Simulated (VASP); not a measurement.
Consider the following.

```
CELL_PARAMETERS angstrom
      1.58463    -2.74466     0.00000
      1.58463     2.74466     0.00000
      0.00000     0.00000     3.54693
ATOMIC_POSITIONS crystal
  Zr 0.00000 0.00000 0.00000
  B  0.33333 0.66667 0.50000
  B  0.66667 0.33333 0.50000
```

The numbers are results of PBE GGA, VASP's PBE PAW potentials (set 64) (plane waves; VASP 6.6.1), not measurements. Run with 600 eV cut-off, 18×18×12 Γ-centred mesh, first-order Methfessel-Paxton smearing of 0.10 eV, potentials Zr_sv B.

Each row applies one change to this cell, which was relaxed at other settings and keeps the small stress of the first row; at a fixed cut-off the stress holds a Pulay part, so it need not integrate to ΔE exactly. Stress is in GPa, positive when the cell is compressed.

| change | ΔE (meV/atom) | σxx | σyy | σzz | largest shear component, with its sign (GPa) | largest force (eV/Å) |
|---|---|---|---|---|---|---|
| none | 0.0 | 0.31 | 0.31 | -0.28 | 0.00 | 0.000 |
| uniaxial strain of +0.5 % along z | 0.4 | -0.28 | -0.28 | -2.41 | 0.00 | 0.000 |
| uniaxial strain of -0.5 % along z | 0.3 | 0.93 | 0.93 | 1.92 | 0.00 | 0.000 |
| uniaxial strain of +1.0 % along z | 1.5 | -0.84 | -0.84 | -4.49 | 0.00 | 0.000 |
| uniaxial strain of -1.0 % along z | 1.3 | 1.56 | 1.56 | 4.17 | 0.00 | 0.000 |
| uniaxial strain of +1.5 % along z | 3.2 | -1.38 | -1.38 | -6.52 | 0.00 | 0.000 |
| uniaxial strain of -1.5 % along z | 3.0 | 2.22 | 2.22 | 6.49 | 0.00 | 0.000 |
| uniaxial strain of +2.0 % along z | 5.6 | -1.91 | -1.91 | -8.49 | 0.00 | 0.000 |
| uniaxial strain of -2.0 % along z | 5.5 | 2.91 | 2.91 | 8.86 | 0.00 | 0.000 |
| uniaxial strain of +2.5 % along z | ___ | ___ | ___ | ___ | ___ | ___ |
| uniaxial strain of -2.5 % along z | ___ | ___ | ___ | ___ | ___ | ___ |
| uniaxial strain of +3.0 % along z | 12.2 | -2.89 | -2.89 | -12.27 | 0.00 | 0.000 |
| uniaxial strain of -3.0 % along z | 12.8 | 4.39 | 4.39 | 13.75 | 0.00 | 0.000 |

Question: Some entries are withheld; supply them.

Answer: 
- uniaxial strain of -2.5 % along z, ΔE (meV/atom): 8.8
- uniaxial strain of -2.5 % along z, σxx: 3.63
- uniaxial strain of -2.5 % along z, σyy: 3.63
- uniaxial strain of -2.5 % along z, σzz: 11.28
- uniaxial strain of -2.5 % along z, largest shear component, with its sign (GPa): 0.00
- uniaxial strain of -2.5 % along z, largest force (eV/Å): 0.000
- uniaxial strain of +2.5 % along z, ΔE (meV/atom): 8.6
- uniaxial strain of +2.5 % along z, σxx: -2.41
- uniaxial strain of +2.5 % along z, σyy: -2.41
- uniaxial strain of +2.5 % along z, σzz: -10.41
- uniaxial strain of +2.5 % along z, largest shear component, with its sign (GPa): 0.00
- uniaxial strain of +2.5 % along z, largest force (eV/Å): 0.000

Failed runs are left out, and for metals the shear rows, which the mesh's noise covers.

The compound is ZrB2 in the AlB2 type structure.
